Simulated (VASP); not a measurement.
These are PBEsol GGA, VASP's PBE PAW potentials (set 64) (plane waves; VASP 6.6.1) values and carry that method's errors.

Gaps are without spin-orbit coupling.

Task: Order these relaxed crystals by band gap, smallest first: CuGaSe2, I-42d (122); Al2MgC2, P-3m1 (164); KMgH3, Pm-3m (221); CdS, F-43m (216).

Result: CuGaSe2, I-42d (122) (0.15 eV), CdS, F-43m (216) (1.01 eV), Al2MgC2, P-3m1 (164) (1.69 eV), KMgH3, Pm-3m (221) (2.39 eV)
